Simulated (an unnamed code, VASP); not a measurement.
# Cross-check of H8C4O3 (liquid ethyl methyl carbonate at 300 K) between VASP and the unnamed code, part 2 of 2

Aim: how closely do two programs agree when they are given the same cell, functional and k mesh? Of the first pair: The cell is taken from a series of runs on this material, whose earlier steps may have relaxed, scaled, displaced or heated it; both programs get it as it stands.

VASP 6.6.1 and the unnamed code.

So far. Step 2 (VASP: single point, PBE with D4, pair 1): The run ends at a pressure of 0.86 GPa, with forces up to 4.3 eV/Å.

### Step 6. VASP: single point, PBE with D4, pair 2

Level of this step: PBE with D4; plane waves and PAW (C, O, H) (VASP).

The same cell, functional and mesh now go to VASP, with its own data sets.

Input file INCAR:

```
SYSTEM = H8C4O3
PREC = Accurate
ENCUT = 600
EDIFF = 1E-06
NELM = 120
ISMEAR = 0
SIGMA = 0.01
LREAL = Auto
ALGO = Normal
GGA = PE
IVDW = 13
NBANDS = 256
LORBIT = 11
LWAVE = .FALSE.
LCHARG = .FALSE.
ISIF = 2
LASPH = .TRUE.
GGA_COMPAT = .FALSE.
EFERMI = MIDGAP
NCORE = 4
```

Input file POSCAR:

```
H8C4O3
1.0
   11.1044300000      0.0000000000      0.0000000000
    0.0000000000     11.1044300000      0.0000000000
    0.0000000000      0.0000000000     11.1044300000
C O H
32 24 64
Direct
    0.8085600000      0.3783300000      0.7474600000
    0.8164600000      0.2600400000      0.8144300000
    0.6426700000      0.2131600000      0.9313200000
    0.4665600000      0.1536200000      0.0323900000
    0.2350000000      0.8523600000      0.8568400000
    0.1737300000      0.9626000000      0.8056100000
    0.0677400000      0.0478700000      0.9703000000
    0.9461800000      0.1275100000      0.1245200000
    0.0648900000      0.5477300000      0.9749800000
    0.1143900000      0.5978700000      0.0917500000
    0.1989100000      0.4305600000      0.1949500000
    0.2997200000      0.2690500000      0.2882500000
    0.0955400000      0.6200400000      0.6193900000
    0.0416800000      0.6285200000      0.4948800000
    0.8977700000      0.5264000000      0.3768900000
    0.7671200000      0.4070400000      0.2620100000
    0.1673200000      0.8941400000      0.3032600000
    0.2886700000      0.8379300000      0.3305700000
    0.3869100000      0.9702800000      0.4660300000
    0.4958000000      0.1055100000      0.5868500000
    0.5199900000      0.5144400000      0.4670900000
    0.4509100000      0.5543000000      0.5773300000
    0.4754100000      0.5532300000      0.7881500000
    0.5119500000      0.5407200000      0.9962900000
    0.9073800000      0.1482600000      0.4732700000
    0.0299400000      0.2036300000      0.4935700000
    0.1497900000      0.2627300000      0.6597400000
    0.2559300000      0.3123000000      0.8361500000
    0.7005200000      0.8581600000      0.9054300000
    0.7700200000      0.8573900000      0.7885200000
[... 84 atom lines left out ...]
    0.6305200000      0.9279200000      0.9042300000
    0.8383300000      0.7857900000      0.7859900000
    0.8157800000      0.9434200000      0.7720700000
    0.5971200000      0.8135900000      0.3244300000
    0.7165500000      0.9169700000      0.3577600000
    0.7471100000      0.7585000000      0.3554400000
```

Input file KPOINTS:

```
Automatic mesh
0
Gamma
1 1 1
0 0 0
```

Potentials, in the order of the species: C, O and H (PBE family, release 64).

Launch:

```
> mpirun -np 16 vasp_gam
```

Numbers of over 12 decimals in the logs are rounded to 6 here.

Output:

```text
[... set-up lines as in an earlier step ...]
 entering main loop
       N       E                     dE             d eps       ncg     rms          rms(c)
DAV:   1     0.272440322564E+04    0.27244E+04   -0.18977E+05   520   0.135E+03
DAV:   2    -0.427694222146E+03   -0.31521E+04   -0.29875E+04   640   0.303E+02
DAV:   3    -0.741459863164E+03   -0.31377E+03   -0.31109E+03   648   0.988E+01
DAV:   4    -0.748425128534E+03   -0.69653E+01   -0.69365E+01   656   0.162E+01
[...]
DAV:  18    -0.689297989006E+03    0.52333E-05   -0.94221E-06   608   0.103E-02    0.395E-03
DAV:  19    -0.689297987022E+03    0.19841E-05   -0.33897E-06   568   0.602E-03    0.274E-03
DAV:  20    -0.689297986515E+03    0.50664E-06   -0.12998E-06   512   0.349E-03
   1 F= -.69422662E+03 E0= -.69422662E+03  d E =0.000000E+00
```

OUTCAR, selected parts (step 6):

```text
  FREE ENERGIE OF THE ION-ELECTRON SYSTEM (eV)
  ---------------------------------------------------
  free  energy   TOTEN  =      -694.2266198030 eV

  energy  without entropy=     -694.2266198030  energy(sigma->0) =     -694.22661980
```

The run ends at a pressure of -0.04 GPa, with forces up to 0.47 eV/Å.

### Step 7. Differences

Both answers:

| quantity | unnamed code | VASP | difference |
| --- | --- | --- | --- |
| pressure (GPa) | -0.26 | -0.04 | -0.22 |
| gap on the k mesh (eV) | 5.660 | 5.673 | -0.013 |

Forces on 7 of the 120 atoms, those with the largest forces and the largest differences (eV/Å; atoms numbered as in POSCAR):

| atom | unnamed code x, y, z | VASP x, y, z |
| --- | --- | --- |
| O34 | 0.004, -0.006, -0.004 | 0.158, 0.190, 0.369 |
| O40 | -0.001, 0.002, 0.006 | -0.408, -0.156, 0.136 |
| O43 | 0.007, 0.010, -0.002 | -0.002, 0.341, -0.306 |
| O46 | -0.002, -0.003, 0.014 | -0.262, -0.145, 0.368 |
| O49 | 0.005, -0.011, 0.005 | -0.415, 0.163, 0.075 |
| O52 | -0.006, 0.002, 0.002 | 0.329, 0.141, -0.258 |
| O55 | -0.010, 0.005, 0.003 | 0.429, 0.066, -0.102 |

The forces differ by 87 meV/Å r.m.s., where the r.m.s. force is 0.006 eV/Å in the unnamed code and 0.087 eV/Å in VASP: the atoms lie near their places of rest in the unnamed code, so a percentage would say little (all taken over all components). A gap on the mesh is an upper bound, since the band edges may lie between its points.

### Step 8. The unnamed code: relaxation, PBE with D4

This run makes the geometry at which the two programs are then compared.

The structure compared here is the end of the unnamed-code relaxation.

Input file input.yaml:

```yaml
crystal:
  lattice:
    - [11.10443, 0.0, 0.0]
    - [0.0, 11.10443, 0.0]
    - [0.0, 0.0, 11.10443]
  atoms:
    - { symbol: C, position: [0.71283, 0.34772, 0.72549] }
    - { symbol: C, position: [0.80014, 0.30507, 0.82135] }
    - { symbol: O, position: [0.75981, 0.19042, 0.87179] }
    - { symbol: C, position: [0.65592, 0.19616, 0.93713] }
    - { symbol: O, position: [0.60198, 0.28798, 0.9576] }
    - { symbol: O, position: [0.62295, 0.08331, 0.96741] }
    - { symbol: C, position: [0.50832, 0.07085, 0.02165] }
    - { symbol: H, position: [0.6274, 0.36926, 0.76716] }
    - { symbol: H, position: [0.75786, 0.42491, 0.67851] }
    - { symbol: H, position: [0.70682, 0.27141, 0.65872] }
    - { symbol: H, position: [0.81714, 0.37315, 0.89386] }
    - { symbol: H, position: [0.88464, 0.27965, 0.77071] }
    - { symbol: H, position: [0.53006, 0.04031, 0.11192] }
    - { symbol: H, position: [0.45283, 0.15667, 0.01645] }
    - { symbol: H, position: [0.44842, 0.99981, 0.98745] }
    - { symbol: C, position: [0.15882, 0.79531, 0.8363] }
    - { symbol: C, position: [0.14237, 0.92432, 0.79993] }
    - { symbol: O, position: [0.05296, 0.97576, 0.87483] }
    - { symbol: C, position: [0.08448, 0.05265, 0.96577] }
    - { symbol: O, position: [0.1866, 0.07233, 0.99741] }
    - { symbol: O, position: [0.98333, 0.10674, 0.00019] }
    - { symbol: C, position: [0.01484, 0.18004, 0.09645] }
    - { symbol: H, position: [0.07748, 0.74233, 0.82022] }
    - { symbol: H, position: [0.23149, 0.75711, 0.77884] }
    - { symbol: H, position: [0.19179, 0.77815, 0.92607] }
    - { symbol: H, position: [0.11936, 0.93322, 0.70477] }
    - { symbol: H, position: [0.22864, 0.96498, 0.8023] }
    - { symbol: H, position: [0.06044, 0.11857, 0.16348] }
    - { symbol: H, position: [0.07858, 0.25358, 0.07166] }
    - { symbol: H, position: [0.92942, 0.21671, 0.13041] }
[... 84 atom lines left out ...]
    - { symbol: H, position: [0.78055, 0.95816, 0.8327] }
    - { symbol: H, position: [0.78463, 0.73526, 0.68068] }
    - { symbol: H, position: [0.894, 0.84816, 0.67298] }
    - { symbol: H, position: [0.57423, 0.87692, 0.26687] }
    - { symbol: H, position: [0.67516, 0.00411, 0.29012] }
    - { symbol: H, position: [0.72538, 0.85106, 0.27743] }
kpoints:
  mp_grid: { grid: [1, 1, 1] }
hamiltonian:
  xc: pbe
  dispersion: d4
scf:
  occupations: { method: fixed }
output:
  forces: true
relax:
  f_tol: 0.05
  max_steps: 200
```

Launch:

```
> dft run input.yaml --threads 4 --pin off --max-ram 8192MiB --backend cpu --events-out ev --progress --plain --runs-dir out
```

Output:

```text
[...]
Crystal: 120 atoms, lattice volume = 1369.269 Å³
Basis set: ecut = 420 eV, 26865 PW (Γ), exchange–correlation on 150×150×150 points (8 copies of the dense FFT grid, shifted against one another)
Bands: 288, of which v1, the nominal top of the filled ones, is band 168 counted from 1 (167 counted from 0)
Symmetry: 1 space group operations
[...]
k-points: 1
[...]
- { symbol: C, position: [0.700523, 0.858161, 0.905430] }
    - { symbol: C, position: [0.770020, 0.857391, 0.788518] }
    - { symbol: O, position: [0.683954, 0.836046, 0.691691] }
    - { symbol: C, position: [0.731989, 0.837316, 0.580889] }
    - { symbol: O, position: [0.837796, 0.852249, 0.556116] }
    - { symbol: O, position: [0.642327, 0.819643, 0.501092] }
    - { symbol: C, position: [0.679526, 0.827312, 0.376536] }
[...]
- { symbol: H, position: [0.815783, 0.943417, 0.772070] }
    - { symbol: H, position: [0.597116, 0.813586, 0.324428] }
    - { symbol: H, position: [0.716554, -0.083028, 0.357762] }
    - { symbol: H, position: [0.747114, 0.758498, 0.355442] }
```

It took 9.6 min on 4 threads of Intel Xeon Platinum 8175M at 2.50GHz (Skylake/Cascade Lake), shared host; peak memory 1.3 GiB.

### Step 9. VASP: single point, PBE with D4, pair 3

The same cell, functional and mesh now go to VASP, with its own data sets.

Changes to INCAR since step 6:

```diff
@@ -2,3 +2,3 @@
 PREC = Accurate
-ENCUT = 600
+ENCUT = 520
 EDIFF = 1E-06
```

POSCAR is that of step 6.

KPOINTS is that of step 6.

Launch:

```
> mpirun -np 16 vasp_gam
```

Output:

```text
[... set-up lines as in an earlier step ...]
 entering main loop
       N       E                     dE             d eps       ncg     rms          rms(c)
DAV:   1     0.258142033386E+04    0.25814E+04   -0.17653E+05   520   0.121E+03
DAV:   2    -0.447684221826E+03   -0.30291E+04   -0.28741E+04   648   0.293E+02
DAV:   3    -0.741893043214E+03   -0.29421E+03   -0.29176E+03   648   0.952E+01
DAV:   4    -0.748260394528E+03   -0.63674E+01   -0.63418E+01   640   0.155E+01
[...]
DAV:  18    -0.689093184888E+03    0.52955E-05   -0.95991E-06   608   0.103E-02    0.398E-03
DAV:  19    -0.689093182893E+03    0.19947E-05   -0.33937E-06   576   0.594E-03    0.275E-03
DAV:  20    -0.689093182386E+03    0.50760E-06   -0.13091E-06   512   0.349E-03
   1 F= -.69402182E+03 E0= -.69402182E+03  d E =0.000000E+00
```

From OUTCAR (step 9):

```text
  FREE ENERGIE OF THE ION-ELECTRON SYSTEM (eV)
  ---------------------------------------------------
  free  energy   TOTEN  =      -694.0218156735 eV

  energy  without entropy=     -694.0218156735  energy(sigma->0) =     -694.02181567
```

The run ends at a pressure of 0.05 GPa, with forces up to 0.48 eV/Å.

### Step 10. Side by side

What differs besides the data sets and the points named for the pairs above, as far as they apply: the cutoff is 420 eV in the unnamed code and 520 eV in VASP (PREC = Accurate, projectors in real space). Total energies have different zeros and are not compared.

Both answers:

| quantity | unnamed code | VASP | difference |
| --- | --- | --- | --- |
| gap on the k mesh (eV) | 5.660 | 5.672 | -0.012 |

Forces on 7 of the 120 atoms, those with the largest forces and the largest differences (eV/Å; atoms numbered as in POSCAR):

| atom | unnamed code x, y, z | VASP x, y, z |
| --- | --- | --- |
| O34 | 0.003, -0.007, -0.005 | 0.161, 0.195, 0.379 |
| O37 | -0.002, -0.007, 0.003 | 0.377, 0.137, 0.211 |
| O40 | 0.000, 0.002, 0.005 | -0.422, -0.162, 0.137 |
| O43 | 0.007, 0.010, -0.002 | 0.000, 0.349, -0.318 |
| O46 | 0.002, -0.001, 0.010 | -0.268, -0.146, 0.376 |
| O49 | 0.002, -0.010, 0.005 | -0.423, 0.168, 0.080 |
| O55 | -0.008, 0.005, 0.002 | 0.440, 0.066, -0.103 |

The forces differ by 90 meV/Å r.m.s., where the r.m.s. force is 0.006 eV/Å in the unnamed code and 0.089 eV/Å in VASP: the atoms lie near their places of rest in the unnamed code, so a percentage would say little (all taken over all components). A gap on the mesh is an upper bound, since the band edges may lie between its points.

### Step 11. Outcome

```json
{
 "r.m.s. force difference (single point, PBE with D4, pair 1)": "11 % of the r.m.s. force",
 "r.m.s. force difference (single point, PBE with D4, pair 2)": "87 meV/Å",
 "r.m.s. force difference (single point, PBE with D4, pair 3)": "90 meV/Å"
}
```

**Reading.** The r.m.s. force difference is 90 meV/Å (single point, PBE with D4, pair 3), beyond the 12 meV/Å picked in this series as the mark of a large difference. What causes the difference of the single point, PBE with D4, pair 1 pair stays open here. What causes the difference of the single point, PBE with D4, pair 2 pair stays open here. What causes the difference of the single point, PBE with D4, pair 3 pair stays open here. Pairs 2 and 3 hold one cell, so they aren't independent. 1 further pair of this series is not shown here. How closely two codes agree says nothing of how well the functional describes the real material.

[Lines on the potential files, build, host, timing and source positions are cut from VASP's logs without a mark.]

[Logs are printed without paths, hosts, clocks, repeated set-up lines and the standing remarks that a program may print on its own settings, such as how far it seeks lower states.]

[Hosts, paths, dates, database ids (printed as entryN), source tags and the programs' standing remarks are cut or masked in the printed files.]

[VASP runs that did not converge can be left out without a line of their own.]
